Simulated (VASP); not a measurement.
# Mg2C: band edges, masses and strain, part 5 of 7

Wanted: where the band edges of Mg2C lie, how heavy the carriers are and how strain moves the gap. The cell is generated by rule, not measured, and may not be a known phase.

VASP 6.6.1, plane waves and PAW; the level of theory is named at each step.

So far, least gap on mesh and path (eV): step 3 (bands on a dense mesh) 0.732; step 6 (k-mesh 10×10×10, points per path segment 16) 0.732; step 8 (k-mesh 10×10×10, points per path segment 16, strain hydrostatic …) 0.730.

### Step 10. Bands of the strained cell, strain hydrostatic 0.5 %

Level of this step: PBE; plane waves and PAW (C, Mg); invented cell (VASP).

Contents of INCAR:

```
SYSTEM = Mg2C
PREC = Accurate
ENCUT = 520
EDIFF = 1E-06
NELM = 100
ISMEAR = 0
SIGMA = 0.02
LREAL = .FALSE.
ALGO = Normal
GGA = PE
NBANDS = 17
LORBIT = 11
LWAVE = .FALSE.
LCHARG = .FALSE.
KPAR = 4
ISIF = 2
```

Contents of POSCAR:

```
Mg2C
1.0
    0.0000000000      2.6066886000      2.6066886000
    2.6066886000      0.0000000000      2.6066886000
    2.6066886000      2.6066886000      0.0000000000
C Mg
1 2
Direct
    0.0000000000      0.0000000000      0.0000000000
    0.2500000000      0.2500000000      0.2500000000
    0.7500000000      0.7500000000      0.7500000000
```

Contents of KPOINTS:

```
Automatic mesh
0
Gamma
10 10 10
0 0 0
```

Contents of KPOINTS_OPT:

```
Line mode
16
Line-mode
Reciprocal
  0.00000000   0.00000000   0.00000000 GAMMA
  0.50000000   0.00000000   0.50000000 X

  0.50000000   0.00000000   0.50000000 X
  0.50000000   0.25000000   0.75000000 W

  0.50000000   0.25000000   0.75000000 W
  0.37500000   0.37500000   0.75000000 K

  0.37500000   0.37500000   0.75000000 K
  0.00000000   0.00000000   0.00000000 GAMMA

  0.00000000   0.00000000   0.00000000 GAMMA
  0.50000000   0.50000000   0.50000000 L

  0.50000000   0.50000000   0.50000000 L
  0.62500000   0.25000000   0.62500000 U

  0.62500000   0.25000000   0.62500000 U
  0.50000000   0.25000000   0.75000000 W

  0.50000000   0.25000000   0.75000000 W
  0.50000000   0.50000000   0.50000000 L

  0.50000000   0.50000000   0.50000000 L
  0.37500000   0.37500000   0.75000000 K

  0.62500000   0.25000000   0.62500000 U
  0.50000000   0.00000000   0.50000000 X
```

The projector-augmented-wave data sets are C and Mg (PBE family, release 64).

The run is started by

```console
$ mpirun -np 4 vasp_std
```

The log of the run:

```text
[... set-up lines as in an earlier step ...]
 entering main loop
       N       E                     dE             d eps       ncg     rms          rms(c)
DAV:   1     0.805728014871E+01    0.80573E+01   -0.30669E+03  1598   0.390E+02
DAV:   2    -0.129102252113E+02   -0.20968E+02   -0.19539E+02  2105   0.755E+01
DAV:   3    -0.138277031692E+02   -0.91748E+00   -0.91404E+00  1981   0.125E+01
DAV:   4    -0.138313119272E+02   -0.36088E-02   -0.36084E-02  2035   0.955E-01
[...]
DAV:  11    -0.112467421956E+02    0.44176E-05   -0.36470E-05  2023   0.274E-02    0.102E-02
DAV:  12    -0.112467406536E+02    0.15420E-05   -0.45767E-06  2112   0.841E-03    0.390E-03
DAV:  13    -0.112467403859E+02    0.26767E-06   -0.12647E-07   969   0.153E-03
   1 F= -.11246740E+02 E0= -.11246740E+02  d E =-.218320E-24
 Start KPOINTS_OPT (optional k-point list driver)
k-point batch [1-47\160]
       N       E                     dE             ncg
DAV:   1     0.101873265227E+04   -0.11419E+05     1598
DAV:   2     0.188899182764E+03   -0.82983E+03     2121
DAV:   3     0.156833108033E+03   -0.32066E+02     2065
DAV:   4     0.156711461939E+03   -0.12165E+00     2051
DAV:   5     0.156710714428E+03   -0.74751E-03     2057
DAV:   6     0.156710707065E+03   -0.73630E-05     2060
DAV:   7     0.156710706988E+03   -0.76626E-07     1697
[...]
k-point batch [142-160\160]
       N       E                     dE             ncg
DAV:   1     0.925436207753E+04   -0.56257E+04      646
DAV:   2     0.893208250813E+04   -0.32228E+03      873
DAV:   3     0.892141170314E+04   -0.10671E+02      803
DAV:   4     0.892136895028E+04   -0.42753E-01      850
DAV:   5     0.892136863817E+04   -0.31210E-03      834
DAV:   6     0.892136863464E+04   -0.35322E-05      834
DAV:   7     0.892136863460E+04   -0.41520E-07      682
```

Run time: 22 s. Hardware: 4 MPI ranks of AMD EPYC 7R43, shared host; peak memory 0.63 GiB; 85 s of CPU time.

OUTCAR, selected parts (step 10):

```text
  Total        3.6607722      3.6607722      3.6607722      0.0000000     -0.0000000      0.0000000
  in kB      165.5715951    165.5715951    165.5715951      0.0000000     -0.0000000      0.0000000
  external PRESSURE =     165.5715951 kB  Pullay stress =       0.0000000 kB

 POSITION                                       TOTAL-FORCE (eV/Angst)
 -----------------------------------------------------------------------------------
      0.00000      0.00000      0.00000         0.000000     -0.000000      0.000000
      1.30334      1.30334      1.30334        -0.000000     -0.000000      0.000000
      3.91003      3.91003      3.91003         0.000000      0.000000     -0.000000
 -----------------------------------------------------------------------------------
    total drift:                               -0.000000     -0.000000      0.000000

  FREE ENERGIE OF THE ION-ELECTRON SYSTEM (eV)
  ---------------------------------------------------
  free  energy   TOTEN  =       -11.2467403859 eV

  energy  without entropy=      -11.2467403859  energy(sigma->0) =      -11.24674039

[... 2 parts as in an earlier step ...]

[... 1 further part left out ...]
[key lines of the parts left out:]
E-fermi :   4.5964
```

Electronic bands along the path, in eV, zero at the valence-band top; v1 is the highest filled band, c1 the lowest empty one:

```
          point      v4     v3     v2     v1    c1    c2     c3     c4
              Γ  -11.17  -0.01  -0.01  -0.01  2.27  7.39   7.39   7.39
0.47 of the way  -10.35  -2.32  -0.83  -0.83  3.36  6.05   7.13   8.75
              X   -8.83  -4.23  -1.58  -1.58  0.73  4.82  10.21  10.33
0.47 of the way   -8.81  -3.99  -2.15  -2.09  1.84  5.68   8.86   9.71
              W   -8.78  -3.18  -3.18  -2.60  3.36  6.97   7.86   7.86
0.47 of the way   -8.81  -3.53  -3.20  -1.93  2.92  6.73   7.78   8.80
              K   -8.85  -3.68  -3.32  -1.23  2.29  6.46   8.84   9.30
0.47 of the way  -10.03  -3.26  -1.57  -0.21  4.88  5.65   7.09   7.41
              Γ  -11.17  -0.01  -0.01  -0.01  2.27  7.39   7.39   7.39
0.47 of the way  -10.55  -2.63  -0.21  -0.21  3.89  7.05   7.15   7.15
              L   -9.40  -5.04  -0.41  -0.41  4.37  6.08   6.08   6.37
0.47 of the way   -9.20  -4.67  -1.67  -0.72  3.91  5.75   6.98   8.07
              U   -8.85  -3.68  -3.32  -1.23  2.29  6.46   8.84   9.30
0.47 of the way   -8.82  -3.57  -3.23  -1.80  2.81  6.67   7.91   8.91
              W   -8.78  -3.18  -3.18  -2.60  3.36  6.97   7.86   7.86
0.47 of the way   -9.08  -4.40  -2.14  -1.15  3.79  5.75   7.91   8.13
              L   -9.40  -5.04  -0.41  -0.41  4.37  6.08   6.08   6.37
0.47 of the way   -9.20  -4.67  -1.67  -0.72  3.91  5.75   6.98   8.07
              K   -8.85  -3.68  -3.32  -1.23  2.29  6.46   8.84   9.30
      jump to U   -8.85  -3.68  -3.32  -1.23  2.29  6.46   8.84   9.30
0.47 of the way   -8.82  -4.07  -2.36  -1.47  1.40  5.41   9.80   9.89
              X   -8.83  -4.23  -1.58  -1.58  0.73  4.82  10.21  10.33
```

Of the projections kept (C, Mg), the largest for each band there; the rest of the weight can lie on other orbitals:

```
point      v4       v3      v2      v1       c1       c2       c3       c4
    Γ  C 0.69   C 0.86  C 0.86  C 0.86   C 0.74  Mg 1.00  Mg 1.00  Mg 1.00
    X  C 0.88  Mg 0.53  C 0.70  C 0.70  Mg 0.75  Mg 1.00   C 0.76   C 0.56
    W  C 0.89   C 0.53  C 0.53  C 0.57   C 0.74  Mg 0.73  Mg 0.60  Mg 0.60
    K  C 0.88   C 0.50  C 0.52  C 0.72  Mg 0.61  Mg 0.64  Mg 0.54   C 0.67
    Γ  C 0.69   C 0.86  C 0.86  C 0.86   C 0.74  Mg 1.00  Mg 1.00  Mg 1.00
    L  C 0.83  Mg 0.56  C 0.80  C 0.80  Mg 0.64  Mg 1.00  Mg 1.00   C 0.82
```

The electronic bands as a text plot (rows in eV, shown from -8.0 to 6.4 only):

```
    6.1 |   ++             ++           +++         +  +++ +  +
    5.5 |     +    +         +              +        +   ++    +
    4.9 |      ++++          +             +          ++ +      +
    4.3 |                   + +       +++++           + + +
    3.7 |  ++              +   +     +      +      +++     +
    3.1 | +  +       +++  +     +   +        +   ++         +
    2.5 |+    +     +   ++       +++          +++            +
    1.9 |          +                                          +
    1.3 |      +  +                                            +
    0.7 |       ++                                              +
    0.1 |**                  *********
   -0.5 | ***              **  **  *  *******         ******
   -1.1 |  * ***        ***   * *   *      * ***     **   * ***
   -1.7 |   *   ****   *     * *            *   *   **     *   **
   -2.3 |          ****    ** *      *       *   ***           *
   -2.9 |    **      ***  *           *       *  ****       * *
   -3.5 |      *    ******  **                 *** *         *
   -4.1 |       ****      **           *     **     *       * ***
   -4.7 |                               ** **        *** ***
   -5.3 |                                 *             *
   -5.9 |
   -6.5 |
   -7.1 |
   -7.7 |
         Γ       X    W  K        Γ      L     U  W     L   K|U X
```

On this path the gap is indirect, 0.73 eV, with the valence top between K and Γ and the conduction bottom at X. The least direct gap is 2.28 eV.

### Step 11. Strained cell, atoms relaxed, strain along x -0.5 %

Edit INCAR of step 10 so:

```diff
@@ -10,3 +10,3 @@
 GGA = PE
-NBANDS = 17
+NBANDS = 10
 LORBIT = 11
@@ -15,2 +15,5 @@
 KPAR = 4
+IBRION = 2
+NSW = 30
 ISIF = 2
+EDIFFG = -0.003
```

Contents of POSCAR:

```
Mg2C
1.0
    0.0000000000      2.5937200000      2.5937200000
    2.5807514000      0.0000000000      2.5937200000
    2.5807514000      2.5937200000      0.0000000000
C Mg
1 2
Direct
    0.0000000000      0.0000000000      0.0000000000
    0.2500000000      0.2500000000      0.2500000000
    0.7500000000      0.7500000000      0.7500000000
```

KPOINTS is that of step 10.

The run is started by

```console
$ mpirun -np 4 vasp_std
```

The log of the run:

```text
[... set-up lines as in an earlier step ...]
 entering main loop
       N       E                     dE             d eps       ncg     rms          rms(c)
DAV:   1     0.855169615333E+01    0.85517E+01   -0.32976E+03  2040   0.667E+02
DAV:   2    -0.124546172903E+02   -0.21006E+02   -0.19578E+02  2710   0.900E+01
DAV:   3    -0.137888131697E+02   -0.13342E+01   -0.13301E+01  2402   0.215E+01
DAV:   4    -0.137977933793E+02   -0.89802E-02   -0.89789E-02  2244   0.216E+00
[...]
DAV:  10    -0.111666879787E+02    0.23146E-03   -0.14595E-03  2154   0.208E-01    0.640E-02
DAV:  11    -0.111666712722E+02    0.16706E-04   -0.54390E-05  2132   0.431E-02    0.152E-02
DAV:  12    -0.111666712403E+02    0.31859E-07   -0.28849E-06  2044   0.119E-02
   1 F= -.11166671E+02 E0= -.11166671E+02  d E =-.111667E+02
[...]
reached required accuracy - stopping structural energy minimisation
```

Wall time 9.4 s (4 MPI ranks); peak memory 0.6 GiB; 35 s of CPU time.

From OUTCAR (step 11):

```text
  Total        4.5335638      4.1538748      4.1538748      0.0000000      0.0000000      0.0000000
  in kB      209.1837578    191.6644797    191.6644797      0.0000000      0.0000000      0.0000000
  external PRESSURE =     197.5042391 kB  Pullay stress =       0.0000000 kB

 POSITION                                       TOTAL-FORCE (eV/Angst)
 -----------------------------------------------------------------------------------
      0.00000      0.00000      0.00000         0.000000      0.000000      0.000000
      1.29038      1.29686      1.29686         0.000000      0.000000      0.000000
      3.87113      3.89058      3.89058        -0.000000     -0.000000     -0.000000
 -----------------------------------------------------------------------------------
    total drift:                               -0.000000     -0.000000      0.000000

  FREE ENERGIE OF THE ION-ELECTRON SYSTEM (eV)
  ---------------------------------------------------
  free  energy   TOTEN  =       -11.1666712403 eV

  energy  without entropy=      -11.1666712403  energy(sigma->0) =      -11.16667124

[... 1 part as in an earlier step ...]

[... 3 further parts left out ...]
[key lines of the parts left out:]
E-fermi :   4.7541
```

The run keeps the 16 symmetry operations of its start, so it cannot find a distortion of lower symmetry.

The forces vanish from the start, and no atom moves.

### Step 12. Bands of the strained cell, strain along x -0.5 %

Edit INCAR of step 11 so:

```diff
@@ -10,3 +10,3 @@
 GGA = PE
-NBANDS = 10
+NBANDS = 17
 LORBIT = 11
@@ -15,5 +15,2 @@
 KPAR = 4
-IBRION = 2
-NSW = 30
 ISIF = 2
-EDIFFG = -0.003
```

POSCAR is that of step 11.

KPOINTS is that of step 11.

Contents of KPOINTS_OPT:

```
Line mode
16
Line-mode
Reciprocal
  0.00000000   0.00000000   0.00000000 GAMMA
  0.50000000   0.00000000   0.50000000 X

  0.50000000   0.00000000   0.50000000 X
  0.75251888   0.25251888   0.50000000 Y

  0.75251888   0.25251888   0.50000000 Y
  0.75251888   0.37625944   0.37625944 S

  0.75251888   0.37625944   0.37625944 S
  0.00000000   0.00000000   0.00000000 GAMMA

  0.00000000   0.00000000   0.00000000 GAMMA
  0.00000000  -0.50000000  -0.50000000 Z

  0.00000000  -0.50000000  -0.50000000 Z
  0.24748112  -0.37625944  -0.37625944 S1

  0.24748112  -0.37625944  -0.37625944 S1
  0.50000000   0.00000000   0.00000000 N

  0.50000000   0.00000000   0.00000000 N
  0.50000000  -0.25000000   0.25000000 P

  0.50000000  -0.25000000   0.25000000 P
  0.24748112  -0.50000000  -0.25251888 Y1

  0.24748112  -0.50000000  -0.25251888 Y1
  0.00000000  -0.50000000  -0.50000000 Z

  0.50000000   0.00000000   0.50000000 X
  0.50000000  -0.25000000   0.25000000 P
```

The run is started by

```console
$ mpirun -np 4 vasp_std
```

The log of the run:

```text
[... set-up lines as in an earlier step ...]
 entering main loop
       N       E                     dE             d eps       ncg     rms          rms(c)
DAV:   1     0.755191782778E+01    0.75519E+01   -0.32155E+03  3468   0.398E+02
DAV:   2    -0.128859073305E+02   -0.20438E+02   -0.19378E+02  4507   0.745E+01
DAV:   3    -0.137944742768E+02   -0.90857E+00   -0.90551E+00  4280   0.124E+01
DAV:   4    -0.137978223337E+02   -0.33481E-02   -0.33478E-02  4516   0.931E-01
[...]
DAV:  11    -0.111666728880E+02    0.30490E-05   -0.32560E-05  4284   0.261E-02    0.102E-02
DAV:  12    -0.111666715405E+02    0.13475E-05   -0.37904E-06  4572   0.769E-03    0.307E-03
DAV:  13    -0.111666713237E+02    0.21686E-06   -0.98184E-08  2082   0.138E-03
   1 F= -.11166671E+02 E0= -.11166671E+02  d E =-.113612E-41
 Start KPOINTS_OPT (optional k-point list driver)
k-point batch [1-102\176]
       N       E                     dE             ncg
DAV:   1     0.243584337752E+04   -0.23249E+05     3468
DAV:   2     0.590798604075E+03   -0.18450E+04     4611
DAV:   3     0.520051135244E+03   -0.70747E+02     4382
DAV:   4     0.519781763446E+03   -0.26937E+00     4434
DAV:   5     0.519780066338E+03   -0.16971E-02     4591
DAV:   6     0.519780049394E+03   -0.16944E-04     4469
DAV:   7     0.519780049203E+03   -0.19040E-06     3764
k-point batch [103-176\176]
       N       E                     dE             ncg
DAV:   1     0.985816831571E+04   -0.22330E+05     2516
DAV:   2     0.857907367247E+04   -0.12791E+04     3403
DAV:   3     0.853671703206E+04   -0.42357E+02     3154
DAV:   4     0.853656450415E+04   -0.15253E+00     3404
DAV:   5     0.853656347902E+04   -0.10251E-02     3327
DAV:   6     0.853656346833E+04   -0.10686E-04     3329
DAV:   7     0.853656346822E+04   -0.11459E-06     2731
```

The job ended after 31 s (4 MPI ranks; peak memory 0.76 GiB; 2 min of CPU time).

From OUTCAR (step 12):

```text
  Total        4.5349053      4.1552061      4.1552061      0.0000000      0.0000000      0.0000000
  in kB      209.2456587    191.7259060    191.7259060      0.0000000      0.0000000      0.0000000
  external PRESSURE =     197.5658236 kB  Pullay stress =       0.0000000 kB

 POSITION                                       TOTAL-FORCE (eV/Angst)
 -----------------------------------------------------------------------------------
      0.00000      0.00000      0.00000         0.000000     -0.000000     -0.000000
      1.29038      1.29686      1.29686         0.000000     -0.000000     -0.000000
      3.87113      3.89058      3.89058        -0.000000      0.000000      0.000000
 -----------------------------------------------------------------------------------
    total drift:                               -0.000000     -0.000000      0.000000

  FREE ENERGIE OF THE ION-ELECTRON SYSTEM (eV)
  ---------------------------------------------------
  free  energy   TOTEN  =       -11.1666713237 eV

  energy  without entropy=      -11.1666713237  energy(sigma->0) =      -11.16667132

[... 1 part as in an earlier step ...]

[... 2 further parts left out ...]
[key lines of the parts left out:]
E-fermi :   4.7815
```

The electronic bands at the labelled points (eV, zero at the valence-band top; v1 is the highest filled band, c1 the lowest empty one):

```
          point      v4     v3     v2     v1    c1    c2     c3     c4
              Γ  -11.26  -0.02  -0.02   0.00  2.41  7.50   7.53   7.53
0.47 of the way  -10.42  -2.33  -0.84  -0.82  3.41  6.19   7.23   8.85
              X   -8.87  -4.28  -1.58  -1.57  0.73  4.96  10.40  10.44
0.53 of the way   -8.84  -3.96  -2.27  -2.22  2.12  6.09   8.59   9.69
              Y   -8.81  -3.20  -3.20  -2.64  3.36  7.06   7.92   8.09
0.47 of the way   -8.84  -3.55  -3.23  -1.97  2.89  6.82   7.89   9.04
              S   -8.87  -3.70  -3.35  -1.27  2.27  6.53   8.96   9.55
0.53 of the way  -10.34  -2.92  -1.25  -0.14  4.72  6.15   7.23   7.47
              Γ  -11.26  -0.02  -0.02   0.00  2.41  7.50   7.53   7.53
0.47 of the way  -10.42  -2.32  -0.85  -0.85  3.43  6.14   7.32   8.89
              Z   -8.86  -4.24  -1.61  -1.61  0.71  4.89  10.47  10.48
0.47 of the way   -8.85  -4.12  -2.24  -1.54  1.26  5.35  10.05  10.13
             S1   -8.87  -3.70  -3.35  -1.27  2.27  6.53   8.96   9.55
0.53 of the way   -9.24  -4.72  -1.66  -0.75  3.93  5.90   7.05   8.23
              N   -9.44  -5.10  -0.43  -0.40  4.52  6.12   6.18   6.44
0.47 of the way   -9.19  -4.60  -1.89  -0.97  4.02  5.74   7.63   8.22
              P   -8.81  -3.21  -3.21  -2.64  3.41  7.16   8.04   8.04
0.47 of the way   -8.88  -3.72  -3.36  -1.24  2.34  6.63   8.94   9.45
             Y1   -8.81  -3.20  -3.20  -2.64  3.36  7.06   7.92   8.09
0.47 of the way   -8.83  -3.93  -2.28  -2.25  2.06  5.98   8.68   9.80
              Z   -8.86  -4.24  -1.61  -1.61  0.71  4.89  10.47  10.48
      jump to X   -8.87  -4.28  -1.58  -1.57  0.73  4.96  10.40  10.44
0.47 of the way   -8.85  -4.04  -2.17  -2.10  1.86  5.83   9.08   9.89
              P   -8.81  -3.21  -3.21  -2.64  3.41  7.16   8.04   8.04
```

Of the projections kept (C, Mg), the largest for each band there; the rest of the weight can lie on other orbitals:

```
point      v4       v3      v2      v1       c1       c2       c3       c4
    Γ  C 0.68   C 0.85  C 0.85  C 0.85   C 0.74  Mg 1.00  Mg 1.00  Mg 1.00
    X  C 0.88  Mg 0.54  C 0.69  C 0.70  Mg 0.75  Mg 1.00   C 0.76   C 0.55
    Y  C 0.88   C 0.53  C 0.53  C 0.56   C 0.73  Mg 0.73  Mg 0.62  Mg 0.61
    S  C 0.88   C 0.50  C 0.52  C 0.72  Mg 0.61  Mg 0.66  Mg 0.55   C 0.66
    Γ  C 0.68   C 0.85  C 0.85  C 0.85   C 0.74  Mg 1.00  Mg 1.00  Mg 1.00
    Z  C 0.88  Mg 0.53  C 0.69  C 0.69  Mg 0.76  Mg 1.00   C 0.76   C 0.55
```

The electronic bands as a text plot (rows in eV, shown from -8.0 to 6.4 only; labels by their first letter):

```
    6.1 |   +     +      + +      ++     + + +++ +             +
    5.5 |    ++           +         +   +   ++  +          +  +
    4.9 |      +++        ++         +++     + +            ++
    4.3 |                                   + + +
    3.7 |  +             +  +    ++              ++
    3.1 | + +      +++  +    ++    +       +       +++  ++      +
    2.5 |+   +        ++       ++         +           ++  +    +
    1.9 |         +                 +    +                 +
    1.3 |     +                      +  +                     +
    0.7 |      +++                    ++                    ++
    0.1 |*                 ******
   -0.5 | **             ** *** ***         ****
   -1.1 |   ***        **  * *   * **    ***   ***    *
   -1.7 |  *  ****    *   *       *  ****   *   * *  * *    ***
   -2.3 |   *     ** *      *           *  *     * **   * **   *
   -2.9 |    *     ***   * *       *              * *   **      *
   -3.5 |     *    ****** *         *    **        ********     *
   -4.1 |      ****     **           **** *       *        *****
   -4.7 |                                  **   **
   -5.3 |                                    ***
   -5.9 |
   -6.5 |
   -7.1 |
   -7.7 |
         Γ      X   Y  S       Γ       Z S    N    P     Y  Z|X P
```

On this path the gap is indirect, 0.71 eV, with the valence top at Γ and the conduction bottom at Z. The least direct gap is 2.30 eV.

(Part 5 of 7 ends here.)

[Lines on the potential files, build, host, timing and source positions are cut from VASP's logs without a mark.]

[Logs are printed without paths, hosts, clocks, repeated set-up lines and the standing remarks that a program may print on its own settings, such as how far it seeks lower states.]

[Hosts, paths, dates, database ids (printed as entryN), source tags and the programs' standing remarks are cut or masked in the printed files.]

[In band tables of VASP the shares of atoms and orbitals are scaled to a sum of 1 inside the atoms' spheres.]
